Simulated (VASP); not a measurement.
Computed with PBE GGA, VASP's PBE PAW potentials (set 64) (plane waves; VASP 6.6.1).

A VASP calculation is set up with these files.

KPOINTS:
```
Regular mesh
0
G
9 9 9
```

### INCAR
```
NSW  =  40
NELM  =  100
SYSTEM  =  SrO
SIGMA  =  0.05
LASPH  =  T   ! aspherical one-centre terms
PREC  =  Accurate
ALGO  =  Normal   ! blocked Davidson
EDIFFG  =  -0.02   ! ionic stop
ENCUT  =  620
LMAXMIX  =  4
PSTRESS  =  300
IBRION  =  2
ISMEAR  =  0
LWAVE  =  F
LCHARG  =  F
EDIFF  =  1E-6   ! SCF stop (eV)
GGA  =  PE
LREAL  =  F
ISIF  =  3   ! ions, shape and volume
```

File POSCAR:
```
SrO
1.0
  0.0000000000   2.4204801978   2.4204801978
  2.4204801978   0.0000000000   2.4204801978
  2.4204801978   2.4204801978   0.0000000000
Sr O
1 1
Direct
  1.0000000000   0.0000000000   0.0000000000
  0.5000000000   0.5000000000   0.5000000000
```

POTCAR, in this order: Sr_sv O (PBE.64 set). Program: vasp_std.

**Question.** Predict the energy per atom (σ→0), without the pV term.

**Answer.** 
```json
{
  "energy per atom (σ→0)": "-5761 meV/atom"
}
```

File OSZICAR:
```
...
DAV:   8    -0.115215388332E+02    0.87264E-02   -0.11513E-01   948   0.380E+00    0.129E+00
DAV:   9    -0.115216216982E+02   -0.82865E-04   -0.15657E-02  1108   0.110E+00    0.192E-01
DAV:  10    -0.115220965868E+02   -0.47489E-03   -0.13295E-03   868   0.391E-01    0.161E-01
DAV:  11    -0.115221436443E+02   -0.47057E-04   -0.14033E-04  1012   0.114E-01    0.574E-02
DAV:  12    -0.115221476964E+02   -0.40522E-05   -0.21463E-05   944   0.474E-02    0.796E-03
DAV:  13    -0.115221488233E+02   -0.11269E-05   -0.27983E-06   972   0.183E-02    0.262E-03
DAV:  14    -0.115221486588E+02    0.16449E-06   -0.14293E-07   468   0.419E-03
   1 F= -.62115281E+01 E0= -.62115281E+01  d E =-.621153E+01
```

The compound is SrO in the rock salt structure. It was relaxed first under an external pressure of 30 GPa. With PSTRESS set, F and E0 in the last line of OSZICAR include the pV term, so they are enthalpies of the cell.
